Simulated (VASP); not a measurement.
Computed with PBE GGA with D3 dispersion (Becke-Johnson damping), VASP's PBE PAW potentials (set 64) (plane waves; VASP).

The input files of a VASP run:

**KPOINTS**
```
kpoints
0
G
 12 12 1
0 0 0
```

**POSCAR**
```
MoS2, 4 layers
1.0
  3.1600000000   0.0000000000   0.0000000000
 -1.5800000000   2.7366400000   0.0000000000
  0.0000000000   0.0000000000  37.6234000000
Mo S
4 8
Cartesian
  1.5800015800   0.9122124211   9.5867056838
  1.5800015800   0.9122124211  21.8866981054
 -0.0000015800   1.8244275789  15.7367018946
 -0.0000015800   1.8244275789  28.0366943162
 -0.0000015800   1.8244275789  11.1733973320
 -0.0000015800   1.8244275789   8.0000140356
  1.5800015800   0.9122124211  17.3233935428
 -0.0000015800   1.8244275789  23.4733897536
 -0.0000015800   1.8244275789  20.3000064572
  1.5800015800   0.9122124211  14.1500102464
  1.5800015800   0.9122124211  29.6233859644
  1.5800015800   0.9122124211  26.4500026680
```

**INCAR**
```
SYSTEM  =  MoS2, 4 layers
PREC  =  Normal; ENCUT  =  400; LREAL  =  .False.
LASPH  =  .True.; SYMPREC  =  1E-4
EDIFF  =  1E-5; NELM  =  100; NELMIN  =  4
ALGO  =  Normal; LMAXMIX  =  4
ISMEAR  =  0; SIGMA  =  0.05
GGA  =  PE; IVDW  =  12
IBRION  =  2; NSW  =  60; ISIF  =  4
EDIFFG  =  -0.03
LWAVE  =  .True.; LCHARG  =  .False.
```

POTCAR, in this order: Mo S (PBE.64 set). Program: vasp_std.

Output of the run:

### OUTCAR
```
 ion  position               nearest neighbor table
   1  0.667  0.333  0.255-   5 2.42   6 2.42   5 2.42   6 2.42   5 2.42   6 2.42
   2  0.667  0.333  0.582-   9 2.42   8 2.42   9 2.42   8 2.42   9 2.42   8 2.42
   3  0.333  0.667  0.418-   7 2.42  10 2.42   7 2.42  10 2.42   7 2.42  10 2.42
   4  0.333  0.667  0.745-  11 2.42  12 2.42  11 2.42  12 2.42  11 2.42  12 2.42
   5  0.333  0.667  0.297-   1 2.42   1 2.42   1 2.42
   6  0.333  0.667  0.213-   1 2.42   1 2.42   1 2.42
   7  0.667  0.333  0.460-   3 2.42   3 2.42   3 2.42
   8  0.333  0.667  0.624-   2 2.42   2 2.42   2 2.42
   9  0.333  0.667  0.540-   2 2.42   2 2.42   2 2.42
  10  0.667  0.333  0.376-   3 2.42   3 2.42   3 2.42
  11  0.667  0.333  0.787-   4 2.42   4 2.42   4 2.42
  12  0.667  0.333  0.703-   4 2.42   4 2.42   4 2.42
  LATTYP: Found a hexagonal cell.
 ALAT       =     3.1600000000
 C/A-ratio  =    11.9061392405
 Subroutine PRICEL returns:
 Original cell was already a primitive cell.
 Subroutine GETGRP returns: Found 12 space group operations
The static configuration has the point symmetry D_3d.
The dynamic configuration has the point symmetry D_3d.
 Subroutine INISYM returns: Found 12 space group operations
 Subroutine IBZKPT returns following result:
 Found     19 irreducible k-points:

 Following reciprocal coordinates:
            Coordinates               Weight
  0.000000  0.000000  0.000000      1.000000
  0.083333 -0.000000  0.000000      6.000000
  0.166667  0.000000  0.000000      6.000000
  0.250000  0.000000  0.000000      6.000000
  0.333333 -0.000000  0.000000      6.000000
  0.416667  0.000000  0.000000      6.000000
  0.500000  0.000000  0.000000      3.000000
  0.083333  0.083333  0.000000      6.000000
  0.166667  0.083333  0.000000     12.000000
  0.250000  0.083333  0.000000     12.000000
  0.333333  0.083333  0.000000     12.000000
  0.416667  0.083333  0.000000     12.000000
  0.166667  0.166667  0.000000      6.000000
...
```

OSZICAR:
```
...
DAV:  21    -0.870164825052E+02   -0.16351E-04   -0.16917E-06  1236   0.514E-03    0.252E-03
DAV:  22    -0.870164867125E+02   -0.42073E-05   -0.58778E-07  1188   0.230E-03
   1 F= -.91794389E+02 E0= -.91794389E+02  d E =-.917944E+02
       N       E                     dE             d eps       ncg     rms          rms(c)
DAV:   1    -0.870500041432E+02   -0.33522E-01   -0.37764E+00  1698   0.795E+00    0.192E+00
DAV:   2    -0.870483636452E+02    0.16405E-02   -0.31703E-01  2045   0.222E+00    0.872E-01
DAV:   3    -0.870438141705E+02    0.45495E-02   -0.45107E-02  2084   0.970E-01    0.953E-01
DAV:   4    -0.870424868093E+02    0.13274E-02   -0.35389E-03  2142   0.278E-01    0.700E-01
DAV:   5    -0.870409328182E+02    0.15540E-02   -0.12975E-02  2245   0.382E-01    0.112E-01
DAV:   6    -0.870408390367E+02    0.93782E-04   -0.12543E-03  2192   0.170E-01    0.120E-01
DAV:   7    -0.870408950537E+02   -0.56017E-04   -0.20309E-04  2396   0.531E-02    0.662E-02
DAV:   8    -0.870409737596E+02   -0.78706E-04   -0.45005E-05  1702   0.269E-02    0.230E-02
DAV:   9    -0.870410049991E+02   -0.31239E-04   -0.55538E-06  1276   0.119E-02    0.224E-02
DAV:  10    -0.870410653522E+02   -0.60353E-04   -0.10068E-05  1326   0.100E-02    0.120E-02
DAV:  11    -0.870411254666E+02   -0.60114E-04   -0.13174E-05  1344   0.104E-02    0.665E-03
DAV:  12    -0.870411427153E+02   -0.17249E-04   -0.26567E-06  1211   0.570E-03    0.745E-03
DAV:  13    -0.870411579113E+02   -0.15196E-04   -0.27851E-06  1196   0.499E-03    0.545E-03
DAV:  14    -0.870411719824E+02   -0.14071E-04   -0.41073E-06  1251   0.454E-03    0.260E-03
DAV:  15    -0.870411740707E+02   -0.20884E-05   -0.56083E-07  1117   0.228E-03
   2 F= -.91817800E+02 E0= -.91817800E+02  d E =-.234111E-01
       N       E                     dE             d eps       ncg     rms          rms(c)
DAV:   1    -0.870471148826E+02   -0.59429E-02   -0.33946E-01  1702   0.241E+00    0.547E-01
DAV:   2    -0.870468260036E+02    0.28888E-03   -0.30542E-02  2010   0.678E-01    0.290E-01
DAV:   3    -0.870463957729E+02    0.43023E-03   -0.49633E-03  2080   0.318E-01    0.294E-01
DAV:   4    -0.870461881287E+02    0.20764E-03   -0.48837E-04  2099   0.988E-02    0.178E-01
DAV:   5    -0.870460706400E+02    0.11749E-03   -0.94359E-04  2256   0.101E-01    0.281E-02
DAV:   6    -0.870460643912E+02    0.62488E-05   -0.10298E-04  2075   0.476E-02    0.356E-02
DAV:   7    -0.870460657948E+02   -0.14036E-05   -0.10212E-05  1198   0.143E-02
   3 F= -.91823095E+02 E0= -.91823095E+02  d E =-.287064E-01
       N       E                     dE             d eps       ncg     rms          rms(c)
DAV:   1    -0.870486800358E+02   -0.26156E-02   -0.32106E-01  1640   0.214E+00    0.611E-01
DAV:   2    -0.870476728251E+02    0.10072E-02   -0.20615E-02  1953   0.731E-01    0.346E-01
DAV:   3    -0.870473452698E+02    0.32756E-03   -0.91219E-04  2183   0.153E-01    0.191E-01
DAV:   4    -0.870470502809E+02    0.29499E-03   -0.13239E-03  2106   0.133E-01    0.756E-02
DAV:   5    -0.870470235128E+02    0.26768E-04   -0.18767E-04  2171   0.603E-02    0.491E-02
DAV:   6    -0.870470141913E+02    0.93215E-05   -0.23743E-05  1325   0.222E-02
   4 F= -.91826703E+02 E0= -.91826703E+02  d E =-.360835E-02
       N       E                     dE             d eps       ncg     rms          rms(c)
DAV:   1    -0.870512410315E+02   -0.42175E-02   -0.14942E+00  1634   0.461E+00    0.134E+00
DAV:   2    -0.870467359751E+02    0.45051E-02   -0.96073E-02  1932   0.158E+00    0.761E-01
DAV:   3    -0.870452220437E+02    0.15139E-02   -0.42613E-03  2195   0.330E-01    0.426E-01
DAV:   4    -0.870438362734E+02    0.13858E-02   -0.61743E-03  2085   0.287E-01    0.169E-01
DAV:   5    -0.870437155146E+02    0.12076E-03   -0.80452E-04  2193   0.126E-01    0.111E-01
DAV:   6    -0.870436639181E+02    0.51596E-04   -0.12457E-04  2062   0.464E-02    0.646E-02
DAV:   7    -0.870436465717E+02    0.17346E-04   -0.87132E-05  2142   0.341E-02    0.348E-02
DAV:   8    -0.870436519072E+02   -0.53355E-05   -0.73035E-06  1210   0.136E-02
   5 F= -.91829162E+02 E0= -.91829162E+02  d E =-.606690E-02
       N       E                     dE             d eps       ncg     rms          rms(c)
DAV:   1    -0.870444264321E+02   -0.77986E-03   -0.16545E-02  1646   0.482E-01    0.146E-01
DAV:   2    -0.870443948005E+02    0.31632E-04   -0.10267E-03  1908   0.165E-01    0.718E-02
DAV:   3    -0.870443884736E+02    0.63269E-05   -0.43164E-05  1634   0.340E-02    0.386E-02
DAV:   4    -0.870443965989E+02   -0.81254E-05   -0.56532E-05  1744   0.293E-02
   6 F= -.91829294E+02 E0= -.91829294E+02  d E =-.619871E-02
       N       E                     dE             d eps       ncg     rms          rms(c)
DAV:   1    -0.870457135788E+02   -0.13251E-02   -0.51769E-02  1634   0.856E-01    0.233E-01
DAV:   2    -0.870455413856E+02    0.17219E-03   -0.32944E-03  1957   0.292E-01    0.142E-01
DAV:   3    -0.870454921198E+02    0.49266E-04   -0.14886E-04  2166   0.613E-02    0.795E-02
DAV:   4    -0.870454489975E+02    0.43122E-04   -0.23949E-04  2137   0.569E-02    0.321E-02
DAV:   5    -0.870454453021E+02    0.36954E-05   -0.34212E-05  1468   0.269E-02
   7 F= -.91829254E+02 E0= -.91829254E+02  d E =-.615880E-02
       N       E                     dE             d eps       ncg     rms          rms(c)
DAV:   1    -0.870449753502E+02    0.47365E-03   -0.16241E-02  1634   0.478E-01    0.143E-01
DAV:   2    -0.870449407700E+02    0.34580E-04   -0.99217E-04  1894   0.162E-01    0.708E-02
DAV:   3    -0.870449270254E+02    0.13745E-04   -0.41286E-05  1570   0.329E-02    0.388E-02
DAV:   4    -0.870449192525E+02    0.77729E-05   -0.53967E-05  1640   0.284E-02
   8 F= -.91829330E+02 E0= -.91829330E+02  d E =-.623490E-02
       N       E                     dE             d eps       ncg     rms          rms(c)
DAV:   1    -0.870447304280E+02    0.19660E-03   -0.18549E-03  1660   0.163E-01    0.405E-02
DAV:   2    -0.870447227263E+02    0.77017E-05   -0.11485E-04  1953   0.539E-02    0.308E-02
DAV:   3    -0.870447206467E+02    0.20796E-05   -0.47922E-06  1059   0.124E-02    0.187E-02
DAV:   4    -0.870447187510E+02    0.18957E-05   -0.98564E-06   930   0.128E-02
   9 F= -.91829334E+02 E0= -.91829334E+02  d E =-.623917E-02
       N       E                     dE             d eps       ncg     rms          rms(c)
DAV:   1    -0.870440497163E+02    0.67093E-03   -0.43984E-02  1634   0.812E-01    0.101E-01
DAV:   2    -0.870440596611E+02   -0.99448E-05   -0.92815E-04  2161   0.126E-01    0.518E-02
DAV:   3    -0.870440367496E+02    0.22912E-04   -0.71643E-05  1992   0.497E-02    0.330E-02
DAV:   4    -0.870440307168E+02    0.60327E-05   -0.35871E-05  1854   0.242E-02
  10 F= -.91829408E+02 E0= -.91829408E+02  d E =-.742548E-04
       N       E                     dE             d eps       ncg     rms          rms(c)
DAV:   1    -0.870442625821E+02   -0.22583E-03   -0.34291E-03  1646   0.227E-01    0.248E-02
DAV:   2    -0.870442651612E+02   -0.25791E-05   -0.67996E-05  2073   0.346E-02    0.129E-02
DAV:   3    -0.870442640221E+02    0.11391E-05   -0.38431E-06  1204   0.126E-02    0.835E-03
DAV:   4    -0.870442641428E+02   -0.12071E-06   -0.29887E-06  1022   0.697E-03
  11 F= -.91829430E+02 E0= -.91829430E+02  d E =-.956082E-04
       N       E                     dE             d eps       ncg     rms          rms(c)
DAV:   1    -0.870437330265E+02    0.53100E-03   -0.15789E-02  1640   0.476E-01    0.726E-02
DAV:   2    -0.870437850657E+02   -0.52039E-04   -0.68448E-04  2148   0.110E-01    0.362E-02
DAV:   3    -0.870437790532E+02    0.60125E-05   -0.33259E-05  1585   0.382E-02    0.232E-02
DAV:   4    -0.870437784180E+02    0.63512E-06   -0.12604E-05  1105   0.146E-02
  12 F= -.91829558E+02 E0= -.91829558E+02  d E =-.128431E-03
```

OUTCAR:
```
------------------------ aborting loop because EDIFF is reached ----------------------------------------
 Edisp (eV)   -4.78578
  FORCE on cell =-STRESS in cart. coord.  units (eV):
  Direction    XX          YY          ZZ          XY          YZ          ZX
  --------------------------------------------------------------------------------------
  Total      -1.04625    -1.04625    -1.12521     0.00000    -0.00000     0.00000
  in kB      -5.15210    -5.15210    -5.54090     0.00000    -0.00000     0.00000
  external pressure =       -5.28 kB  Pullay stress =        0.00 kB
  volume of cell :      325.36
      direct lattice vectors                 reciprocal lattice vectors
     3.156071300  0.000000000  0.000000000     0.316849622  0.182933232  0.000000000
    -1.578035650  2.733237673 -0.000000000    -0.000000000  0.365866463  0.000000000
     0.000000000 -0.000000000 37.717125677    -0.000000000  0.000000000  0.026513155
 POSITION                                       TOTAL-FORCE (eV/Angst)
 -----------------------------------------------------------------------------------
      1.57804      0.91108      9.61536        -0.000000      0.000000     -0.000451
      1.57804      0.91108     21.94085         0.000000      0.000000     -0.001340
     -0.00000      1.82216     15.77628        -0.000000     -0.000000      0.001340
     -0.00000      1.82216     28.10177         0.000000     -0.000000      0.000451
     -0.00000      1.82216     11.18165         0.000000     -0.000000      0.027396
     -0.00000      1.82216      8.04680        -0.000000     -0.000000      0.027071
      1.57804      0.91108     17.34388        -0.000000      0.000000     -0.008035
     -0.00000      1.82216     23.50847         0.000000     -0.000000     -0.011777
     -0.00000      1.82216     20.37324         0.000000     -0.000000      0.008035
      1.57804      0.91108     14.20865        -0.000000      0.000000      0.011777
      1.57804      0.91108     29.67033        -0.000000      0.000000     -0.027071
      1.57804      0.91108     26.53547         0.000000      0.000000     -0.027396
 -----------------------------------------------------------------------------------
    total drift:                                0.000000      0.000000      0.000000
  FREE ENERGIE OF THE ION-ELECTRON SYSTEM (eV)
  ---------------------------------------------------
  free  energy   TOTEN  =       -91.8295582578 eV

  energy  without entropy=      -91.8295582578  energy(sigma->0) =      -91.82955826

 reached required accuracy - stopping structural energy minimisation
```
(Selected blocks of OUTCAR.)

File CONTCAR:
```
MoS2, 4 layers
   1.00000000000000
     3.1560713004595748    0.0000000000000000    0.0000000000000000
    -1.5780356502297874    2.7332376730199153   -0.0000000000000000
     0.0000000000000000   -0.0000000000000000   37.7171256772614711
  Mo              S
     4     8
Direct
     0.6666669999999968    0.3333330000000032    0.2549334840043385
     0.6666669999999968    0.3333330000000032    0.5817211004622244
     0.3333330000000032    0.6666669999999968    0.4182788995377756
     0.3333330000000032    0.6666669999999968    0.7450665159956615
     0.3333330000000032    0.6666669999999968    0.2964608768506629
     0.3333330000000032    0.6666669999999968    0.2133460080515233
     0.6666669999999968    0.3333330000000032    0.4598410373514381
     0.3333330000000032    0.6666669999999968    0.6232837775833731
     0.3333330000000032    0.6666669999999968    0.5401589626485620
     0.6666669999999968    0.3333330000000032    0.3767162224166268
     0.6666669999999968    0.3333330000000032    0.7866539919484766
     0.6666669999999968    0.3333330000000032    0.7035391231493373
```

The cell is a sheet with vacuum, built from MoS2 (2H layered).
